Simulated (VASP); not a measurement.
# linear Pd chain, spacing 3.025 A: fixed spin moments, part 2 of 2

Aim: the energy of linear Pd chain, spacing 3.025 A as a function of its total moment.

VASP 6.6.1, plane waves and PAW; the level of theory is named at each step.

So far. Step 3 (Fixed spin moment, fixed moment 0): Energy at zero smearing: -2.18575 eV.

## (4) Fixed spin moment, fixed moment 0.17

This step: PBE, spin-polarised, total moment fixed; plane waves and PAW (Pd) (VASP 6.6.1).

The input, INCAR:

```
SYSTEM = Pd
PREC = Normal
ENCUT = 350
EDIFF = 1E-06
NELM = 150
ISMEAR = 0
SIGMA = 0.05
LREAL = .FALSE.
ALGO = Normal
GGA = PE
NBANDS = 11
ISPIN = 2
MAGMOM = 0.17
LASPH = .TRUE.
LMAXMIX = 4
LORBIT = 11
LWAVE = .FALSE.
LCHARG = .FALSE.
KPAR = 2
AMIX = 0.2
BMIX = 1E-04
AMIX_MAG = 0.8
BMIX_MAG = 1E-04
NUPDOWN = 0.17
```

The input, POSCAR:

```
Pd
1.0
   12.0000000000      0.0000000000      0.0000000000
    0.0000000000     12.0000000000      0.0000000000
    0.0000000000      0.0000000000      3.0250000000
Pd
1
Direct
    0.5000000000      0.5000000000      0.0000000000
```

The input, KPOINTS:

```
Automatic mesh
0
Gamma
1 1 20
0 0 0
```

Potentials, in the order of the species: Pd (PBE family, release 64).

Command:

```sh
mpirun -np 2 vasp_std
```

Log:

```text
[... set-up lines as in an earlier step ...]
 entering main loop
       N       E                     dE             d eps       ncg     rms          rms(c)
DAV:   1     0.633977426696E+02    0.63398E+02   -0.17606E+03   484   0.379E+02
DAV:   2     0.424478935099E+01   -0.59153E+02   -0.52899E+02   917   0.585E+01
DAV:   3    -0.244736440503E+01   -0.66922E+01   -0.61809E+01   568   0.386E+01
DAV:   4    -0.253417891162E+01   -0.86815E-01   -0.86740E-01   573   0.547E+00
DAV:   5    -0.253654420309E+01   -0.23653E-02   -0.23650E-02   603   0.897E-01    0.333E+00
DAV:   6    -0.222605105391E+01    0.31049E+00   -0.86233E-01   499   0.577E+00    0.173E+00
DAV:   7    -0.221853826366E+01    0.75128E-02   -0.16241E-01   499   0.147E+00    0.180E+00
DAV:   8    -0.226273286656E+01   -0.44195E-01   -0.51248E-01   511   0.342E+00    0.184E+00
DAV:   9    -0.220066630861E+01    0.62067E-01   -0.10887E-01   487   0.161E+00    0.613E-01
DAV:  10    -0.220048061235E+01    0.18570E-03   -0.56910E-03   514   0.382E-01    0.334E-01
DAV:  11    -0.219970181402E+01    0.77880E-03   -0.59306E-04   502   0.180E-01    0.350E-01
DAV:  12    -0.220250865364E+01   -0.28068E-02   -0.50724E-02   490   0.102E+00    0.366E-01
DAV:  13    -0.220305227487E+01   -0.54362E-03   -0.18811E-03   487   0.280E-01    0.256E-01
DAV:  14    -0.220285054471E+01    0.20173E-03   -0.47047E-05   514   0.566E-02    0.269E-01
DAV:  15    -0.220309932089E+01   -0.24878E-03   -0.33413E-05   514   0.419E-02    0.251E-01
DAV:  16    -0.220355127769E+01   -0.45196E-03   -0.32233E-04   496   0.122E-01    0.152E-01
DAV:  17    -0.220380685095E+01   -0.25557E-03   -0.38623E-04   493   0.114E-01    0.717E-02
DAV:  18    -0.220378765321E+01    0.19198E-04   -0.22328E-05   496   0.389E-02    0.688E-02
DAV:  19    -0.220406888519E+01   -0.28123E-03   -0.32362E-04   493   0.110E-01    0.291E-02
DAV:  20    -0.220407080866E+01   -0.19235E-05   -0.25155E-05   508   0.337E-02    0.138E-02
DAV:  21    -0.220408873854E+01   -0.17930E-04   -0.19669E-05   493   0.254E-02    0.375E-03
DAV:  22    -0.220409254528E+01   -0.38067E-05   -0.96398E-07   496   0.714E-03    0.157E-03
DAV:  23    -0.220409282108E+01   -0.27579E-06   -0.30253E-07   432   0.467E-03
   1 F= -.22040928E+01 E0= -.22001275E+01  d E =-.793061E-02  mag=     0.1700
```

It took 19 s on 2 MPI ranks of Intel Xeon 6975P-C (Granite Rapids), shared host; peak memory 0.5 GiB.

From OUTCAR (step 4):

```text
The static configuration has the point symmetry D_4h.

 Found     11 irreducible k-points:

   NELECT =      10.0000    total number of electrons

 E-fermi :  -4.2836

 spin component 1
 k-point     1 :       0.0000    0.0000    0.0000
  band No.  band energies     occupation
      1      -6.3821      1.00000
      2      -4.8699      1.00000
      3      -4.8699      1.00000
      4      -4.5303      1.00000
      5      -4.2734      0.12141
      6      -4.2734      0.12141
      7      -1.0185      0.00000
      8      -1.0185      0.00000
      9       0.1989      0.00000
    ...

 k-point     2 :       0.0000    0.0000    0.0500
  band No.  band energies     occupation
      1      -6.3296      1.00000
      2      -4.8644      1.00000
      3      -4.8644      1.00000
      4      -4.5056      1.00000
      5      -4.3118      0.46784
      6      -4.3118      0.46784
      7      -0.9587      0.00000
      8      -0.9587      0.00000
      9       0.2392      0.00000
    ...

 k-point     3 :       0.0000    0.0000    0.1000
  band No.  band energies     occupation
    ...
      2      -4.8486      1.00000
      3      -4.8486      1.00000
      4      -4.4297      0.99943
      5      -4.4180      0.99826
      6      -4.4180      0.99826
      7      -0.7862      0.00000
      8      -0.7862      0.00000
      9       0.3599      0.00000
     10       1.0403      0.00000
     11       1.7117      0.00000

 k-point     4 :       0.0000    0.0000    0.1500
  band No.  band energies     occupation
      1      -5.9330      1.00000
      2      -4.8238      1.00000
      3      -4.8237      1.00000
      4      -4.5706      1.00000
      5      -4.5706      1.00000
      6      -4.2958      0.29697
      7      -0.5158      0.00000
      8      -0.5158      0.00000
      9       0.5614      0.00000
     10       1.2430      0.00000
    ...

  Total       -0.1236143     -0.1236143     -2.8806992      0.0000000      0.0000000     -0.0000000
  in kB       -0.4546649     -0.4546649    -10.5954796      0.0000000      0.0000000     -0.0000000
  external PRESSURE =      -3.8349364 kB  Pullay stress =       0.0000000 kB

  FREE ENERGIE OF THE ION-ELECTRON SYSTEM (eV)
  ---------------------------------------------------
  free  energy   TOTEN  =        -2.2040928211 eV

  energy  without entropy=       -2.1961622079  energy(sigma->0) =       -2.20012751

 total charge
# of ion       s       p       d       tot
------------------------------------------
    1        0.200   0.034   8.779   9.012

 magnetization (x)
# of ion       s       p       d       tot
------------------------------------------
    1        0.075  -0.001  -0.026   0.048

[... 9 parts as in an earlier step ...]

[... 9 further parts left out ...]
```

This step gave:

* electronic cycles: 23
* free energy (TOTEN): -2.204 eV
* energy at zero smearing: -2.200 eV
* moment of the cell, from the last line of the log: 0.17 μB

Spin moment in the PAW sphere by atom:

| atom | spin moment in the PAW sphere (μB) |
| --- | --- |
| Pd1 | 0.0480 |

Energy at zero smearing: -2.20013 eV.

## (5) Fixed spin moment, fixed moment 0.34

INCAR: that of step 4 with these lines changed.

```diff
@@ -12,3 +12,3 @@
 ISPIN = 2
-MAGMOM = 0.17
+MAGMOM = 0.34
 LASPH = .TRUE.
@@ -23,2 +23,2 @@
 BMIX_MAG = 1E-04
-NUPDOWN = 0.17
+NUPDOWN = 0.34
```

POSCAR is that of step 4.

KPOINTS is that of step 4.

Command:

```sh
mpirun -np 2 vasp_std
```

Log:

```text
[... set-up lines as in an earlier step ...]
 entering main loop
       N       E                     dE             d eps       ncg     rms          rms(c)
DAV:   1     0.634034036548E+02    0.63403E+02   -0.17598E+03   484   0.379E+02
DAV:   2     0.420452390802E+01   -0.59199E+02   -0.52932E+02   917   0.588E+01
DAV:   3    -0.240862697309E+01   -0.66132E+01   -0.61483E+01   568   0.387E+01
DAV:   4    -0.249381970706E+01   -0.85193E-01   -0.84948E-01   576   0.542E+00
[...]
DAV:  17    -0.220792107971E+01   -0.16690E-04   -0.13112E-05   517   0.225E-02    0.257E-02
DAV:  18    -0.220792689864E+01   -0.58189E-05   -0.10426E-05   496   0.204E-02    0.140E-02
DAV:  19    -0.220792593749E+01    0.96115E-06   -0.62568E-06   508   0.149E-02
   1 F= -.22079259E+01 E0= -.22042938E+01  d E =-.726429E-02  mag=     0.3400
```

It took 15 s on 2 MPI ranks; peak memory 0.48 GiB.

Parts of OUTCAR (step 5):

```text
  Total       -0.1148710     -0.1148710     -2.8231968      0.0000000      0.0000000      0.0000000
  in kB       -0.4225062     -0.4225062    -10.3839805      0.0000000      0.0000000      0.0000000
  external PRESSURE =      -3.7429976 kB  Pullay stress =       0.0000000 kB

  FREE ENERGIE OF THE ION-ELECTRON SYSTEM (eV)
  ---------------------------------------------------
  free  energy   TOTEN  =        -2.2079259375 eV

  energy  without entropy=       -2.2006616458  energy(sigma->0) =       -2.20429379

 magnetization (x)
# of ion       s       p       d       tot
------------------------------------------
    1        0.097  -0.001   0.086   0.183

[... 3 parts as in an earlier step ...]

[... 1 further part left out ...]
[key lines of the parts left out:]
E-fermi :  -4.2593
```

Energy at zero smearing: -2.20429 eV.

## (6) Fixed spin moment, fixed moment 0.51

INCAR: that of step 5 with these lines changed.

```diff
@@ -12,3 +12,3 @@
 ISPIN = 2
-MAGMOM = 0.34
+MAGMOM = 0.51
 LASPH = .TRUE.
@@ -23,2 +23,2 @@
 BMIX_MAG = 1E-04
-NUPDOWN = 0.34
+NUPDOWN = 0.51
```

POSCAR is that of step 5.

KPOINTS is that of step 5.

Command:

```sh
mpirun -np 2 vasp_std
```

Log:

```text
[... set-up lines as in an earlier step ...]
 entering main loop
       N       E                     dE             d eps       ncg     rms          rms(c)
DAV:   1     0.634140426751E+02    0.63414E+02   -0.17590E+03   484   0.379E+02
DAV:   2     0.416876665792E+01   -0.59245E+02   -0.52891E+02   917   0.589E+01
DAV:   3    -0.236653902859E+01   -0.65353E+01   -0.61856E+01   568   0.388E+01
DAV:   4    -0.244898453926E+01   -0.82446E-01   -0.82145E-01   576   0.534E+00
[...]
DAV:  37    -0.221733559743E+01   -0.16404E-04   -0.43225E-05   484   0.386E-02    0.361E-02
DAV:  38    -0.221737011130E+01   -0.34514E-04   -0.39946E-05   484   0.386E-02    0.105E-02
DAV:  39    -0.221737014110E+01   -0.29806E-07   -0.58966E-06   505   0.130E-02
   1 F= -.22173701E+01 E0= -.22136691E+01  d E =-.740212E-02  mag=     0.5100
```

It took 32 s on 2 MPI ranks; peak memory 0.52 GiB; 62 s of CPU time.

Parts of OUTCAR (step 6):

```text
  Total       -0.1007103     -0.1007103     -2.9228737      0.0000000      0.0000000      0.0000000
  in kB       -0.3704218     -0.3704218    -10.7506013      0.0000000      0.0000000      0.0000000
  external PRESSURE =      -3.8304816 kB  Pullay stress =       0.0000000 kB

  FREE ENERGIE OF THE ION-ELECTRON SYSTEM (eV)
  ---------------------------------------------------
  free  energy   TOTEN  =        -2.2173701411 eV

  energy  without entropy=       -2.2099680205  energy(sigma->0) =       -2.21366908

 magnetization (x)
# of ion       s       p       d       tot
------------------------------------------
    1        0.055  -0.002   0.373   0.426

[... 3 parts as in an earlier step ...]

[... 1 further part left out ...]
[key lines of the parts left out:]
E-fermi :  -4.2678
```

Spin moment in the PAW sphere by atom:

| atom | spin moment in the PAW sphere (μB) |
| --- | --- |
| Pd1 | 0.426 |

Energy at zero smearing: -2.21367 eV.

## (7) Fixed spin moment, fixed moment 0.69

INCAR: that of step 6 with these lines changed.

```diff
@@ -12,3 +12,3 @@
 ISPIN = 2
-MAGMOM = 0.51
+MAGMOM = 0.69
 LASPH = .TRUE.
@@ -23,2 +23,2 @@
 BMIX_MAG = 1E-04
-NUPDOWN = 0.51
+NUPDOWN = 0.69
```

POSCAR is that of step 6.

KPOINTS is that of step 6.

Command:

```sh
mpirun -np 2 vasp_std
```

Log:

```text
[... set-up lines as in an earlier step ...]
 entering main loop
       N       E                     dE             d eps       ncg     rms          rms(c)
DAV:   1     0.634315768883E+02    0.63432E+02   -0.17582E+03   484   0.379E+02
DAV:   2     0.414062181020E+01   -0.59291E+02   -0.52740E+02   917   0.589E+01
DAV:   3    -0.231420920629E+01   -0.64548E+01   -0.61527E+01   565   0.388E+01
DAV:   4    -0.239386798542E+01   -0.79659E-01   -0.79288E-01   582   0.526E+00
[...]
DAV:  14    -0.222626426652E+01   -0.23342E-03   -0.48970E-05   490   0.556E-02    0.585E-03
DAV:  15    -0.222626969774E+01   -0.54312E-05   -0.14967E-06   529   0.867E-03    0.347E-03
DAV:  16    -0.222626959021E+01    0.10753E-06   -0.87374E-07   499   0.627E-03
   1 F= -.22262696E+01 E0= -.22233376E+01  d E =-.586391E-02  mag=     0.6900
```

Elapsed: 14 s, on 2 MPI ranks; peak memory 0.49 GiB.

Parts of OUTCAR (step 7):

```text
  Total       -0.1192227     -0.1192227     -2.8942601      0.0000000      0.0000000     -0.0000000
  in kB       -0.4385120     -0.4385120    -10.6453580      0.0000000      0.0000000     -0.0000000
  external PRESSURE =      -3.8407940 kB  Pullay stress =       0.0000000 kB

  FREE ENERGIE OF THE ION-ELECTRON SYSTEM (eV)
  ---------------------------------------------------
  free  energy   TOTEN  =        -2.2262695902 eV

  energy  without entropy=       -2.2204056777  energy(sigma->0) =       -2.22333763

 magnetization (x)
# of ion       s       p       d       tot
------------------------------------------
    1        0.112  -0.001   0.402   0.513

[... 3 parts as in an earlier step ...]

[... 1 further part left out ...]
[key lines of the parts left out:]
E-fermi :  -4.2592
```

Spin moment in the PAW sphere by atom:

| atom | spin moment in the PAW sphere (μB) |
| --- | --- |
| Pd1 | 0.513 |

Energy at zero smearing: -2.22334 eV.

## (8) Fixed spin moment, fixed moment 0.86

INCAR: that of step 7 with these lines changed.

```diff
@@ -12,3 +12,3 @@
 ISPIN = 2
-MAGMOM = 0.69
+MAGMOM = 0.86
 LASPH = .TRUE.
@@ -23,2 +23,2 @@
 BMIX_MAG = 1E-04
-NUPDOWN = 0.69
+NUPDOWN = 0.86
```

POSCAR is that of step 7.

KPOINTS is that of step 7.

Command:

```sh
mpirun -np 2 vasp_std
```

Log:

```text
[... set-up lines as in an earlier step ...]
 entering main loop
       N       E                     dE             d eps       ncg     rms          rms(c)
DAV:   1     0.634547558369E+02    0.63455E+02   -0.17574E+03   484   0.379E+02
DAV:   2     0.412818427019E+01   -0.59327E+02   -0.52676E+02   917   0.587E+01
DAV:   3    -0.225170561021E+01   -0.63799E+01   -0.60662E+01   565   0.387E+01
DAV:   4    -0.232880951925E+01   -0.77104E-01   -0.76730E-01   582   0.518E+00
[...]
DAV:  16    -0.221898750442E+01    0.18243E-05   -0.62851E-07   426   0.534E-03    0.973E-04
DAV:  17    -0.221898954466E+01   -0.20402E-05   -0.91197E-08   408   0.249E-03    0.374E-04
DAV:  18    -0.221899002777E+01   -0.48311E-06   -0.16036E-08   388   0.118E-03
   1 F= -.22189900E+01 E0= -.22161900E+01  d E =-.560013E-02  mag=     0.8600
```

The job ended after 16 s (2 MPI ranks; peak memory 0.49 GiB; 31 s of CPU time).

From OUTCAR (step 8):

```text
  Total       -0.1195755     -0.1195755     -3.1223658      0.0000000     -0.0000000      0.0000000
  in kB       -0.4398099     -0.4398099    -11.4843521      0.0000000     -0.0000000      0.0000000
  external PRESSURE =      -4.1213240 kB  Pullay stress =       0.0000000 kB

  FREE ENERGIE OF THE ION-ELECTRON SYSTEM (eV)
  ---------------------------------------------------
  free  energy   TOTEN  =        -2.2189900278 eV

  energy  without entropy=       -2.2133898981  energy(sigma->0) =       -2.21618996

 magnetization (x)
# of ion       s       p       d       tot
------------------------------------------
    1        0.150   0.001   0.479   0.631

[... 3 parts as in an earlier step ...]

[... 1 further part left out ...]
[key lines of the parts left out:]
E-fermi :  -4.4441
```

Spin moment in the PAW sphere by atom:

| atom | spin moment in the PAW sphere (μB) |
| --- | --- |
| Pd1 | 0.631 |

Energy at zero smearing: -2.21619 eV.

## (9) Fixed spin moment, fixed moment 1.03

INCAR: that of step 8 with these lines changed.

```diff
@@ -12,3 +12,3 @@
 ISPIN = 2
-MAGMOM = 0.86
+MAGMOM = 1.03
 LASPH = .TRUE.
@@ -23,2 +23,2 @@
 BMIX_MAG = 1E-04
-NUPDOWN = 0.86
+NUPDOWN = 1.03
```

POSCAR is that of step 8.

KPOINTS is that of step 8.

Command:

```sh
mpirun -np 2 vasp_std
```

Log:

```text
[... set-up lines as in an earlier step ...]
 entering main loop
       N       E                     dE             d eps       ncg     rms          rms(c)
DAV:   1     0.634868053003E+02    0.63487E+02   -0.17566E+03   484   0.379E+02
DAV:   2     0.411546381261E+01   -0.59371E+02   -0.52853E+02   914   0.587E+01
DAV:   3    -0.217084265438E+01   -0.62863E+01   -0.60534E+01   568   0.386E+01
DAV:   4    -0.224516431209E+01   -0.74322E-01   -0.73971E-01   568   0.510E+00
[...]
DAV:  13    -0.218391739152E+01   -0.22830E-05   -0.42245E-06   538   0.142E-02    0.359E-03
DAV:  14    -0.218391978189E+01   -0.23904E-05   -0.32847E-07   502   0.469E-03    0.235E-03
DAV:  15    -0.218391999652E+01   -0.21463E-06   -0.35040E-08   365   0.159E-03
   1 F= -.21839200E+01 E0= -.21817101E+01  d E =-.441982E-02  mag=     1.0300
```

Elapsed: 13 s, on 2 MPI ranks; peak memory 0.48 GiB.

From OUTCAR (step 9):

```text
  Total       -0.1169575     -0.1169575     -3.3266391      0.0000000      0.0000000      0.0000000
  in kB       -0.4301805     -0.4301805    -12.2356881      0.0000000      0.0000000      0.0000000
  external PRESSURE =      -4.3653497 kB  Pullay stress =       0.0000000 kB

  FREE ENERGIE OF THE ION-ELECTRON SYSTEM (eV)
  ---------------------------------------------------
  free  energy   TOTEN  =        -2.1839199965 eV

  energy  without entropy=       -2.1795001776  energy(sigma->0) =       -2.18171009

 magnetization (x)
# of ion       s       p       d       tot
------------------------------------------
    1        0.188   0.006   0.556   0.749

[... 3 parts as in an earlier step ...]

[... 1 further part left out ...]
[key lines of the parts left out:]
E-fermi :  -4.6476
```

Energy at zero smearing: -2.18171 eV.

## (10) Fixed spin moment, fixed moment 1.2

INCAR: that of step 9 with these lines changed.

```diff
@@ -12,3 +12,3 @@
 ISPIN = 2
-MAGMOM = 1.03
+MAGMOM = 1.2
 LASPH = .TRUE.
@@ -23,2 +23,2 @@
 BMIX_MAG = 1E-04
-NUPDOWN = 1.03
+NUPDOWN = 1.2
```

POSCAR is that of step 9.

KPOINTS is that of step 9.

Command:

```sh
mpirun -np 2 vasp_std
```

Log:

```text
[... set-up lines as in an earlier step ...]
 entering main loop
       N       E                     dE             d eps       ncg     rms          rms(c)
DAV:   1     0.635324053634E+02    0.63532E+02   -0.17559E+03   484   0.379E+02
DAV:   2     0.413572381407E+01   -0.59397E+02   -0.52984E+02   917   0.589E+01
DAV:   3    -0.206427587570E+01   -0.62000E+01   -0.59430E+01   568   0.383E+01
DAV:   4    -0.213560387210E+01   -0.71328E-01   -0.70932E-01   565   0.501E+00
[...]
DAV:  12    -0.211318952935E+01   -0.15843E-04   -0.85988E-06   517   0.180E-02    0.148E-02
DAV:  13    -0.211318845012E+01    0.10792E-05   -0.22109E-06   511   0.102E-02    0.631E-03
DAV:  14    -0.211318808644E+01    0.36368E-06   -0.87823E-07   514   0.489E-03
   1 F= -.21131881E+01 E0= -.21107162E+01  d E =-.494380E-02  mag=     1.2000
```

Elapsed: 13 s, on 2 MPI ranks; peak memory 0.49 GiB.

OUTCAR, selected parts (step 10):

```text
  Total       -0.1158187     -0.1158187     -3.4406599      0.0000000      0.0000000      0.0000000
  in kB       -0.4259919     -0.4259919    -12.6550673      0.0000000      0.0000000      0.0000000
  external PRESSURE =      -4.5023504 kB  Pullay stress =       0.0000000 kB

  FREE ENERGIE OF THE ION-ELECTRON SYSTEM (eV)
  ---------------------------------------------------
  free  energy   TOTEN  =        -2.1131880864 eV

  energy  without entropy=       -2.1082442875  energy(sigma->0) =       -2.11071619

 magnetization (x)
# of ion       s       p       d       tot
------------------------------------------
    1        0.224   0.012   0.630   0.866

[... 3 parts as in an earlier step ...]

[... 1 further part left out ...]
[key lines of the parts left out:]
E-fermi :  -4.8504
```

Spin moment in the PAW sphere by atom:

| atom | spin moment in the PAW sphere (μB) |
| --- | --- |
| Pd1 | 0.866 |

Energy at zero smearing: -2.11072 eV.

## (11) Summary

This step: fixed spin moments, PBE; plane waves and PAW (VASP 6.6.1).

No new run; the numbers come from the runs before.

Numbers from this step:

```
free moment     : 0.7018 μB
magnetic energy : 38.10 meV/magnetic atom
```

Table of energy above the free run by moment of the cell:

| moment of the cell (μB) | energy above the free run (meV/magnetic atom) |
| --- | --- |
| 0.000 | 38.1 |
| 0.170 | 23.7 |
| 0.340 | 19.6 |
| 0.510 | 10.2 |
| 0.690 | 0.508 |
| 0.860 | 7.66 |
| 1.030 | 42.1 |
| 1.200 | 113 |

## (12) Results

| Item | Value |
| --- | --- |
| free moment | 0.702 μB |

**Reading.** Left free, the cell holds 0.70 μB. Forcing 1.2 μB costs 113 meV a magnetic atom. Magnetism lowers the energy, by the amount in the table.

[Lines on the potential files, build, host, timing and source positions are cut from VASP's logs without a mark.]

[Logs are printed without paths, hosts, clocks, repeated set-up lines and the standing remarks that a program may print on its own settings, such as how far it seeks lower states.]

[Hosts, paths, dates, database ids (printed as entryN), source tags and the programs' standing remarks are cut or masked in the printed files.]

[Runs that stopped without an error message from VASP are left out.]

[In band tables of VASP the shares of atoms and orbitals are scaled to a sum of 1 inside the atoms' spheres.]
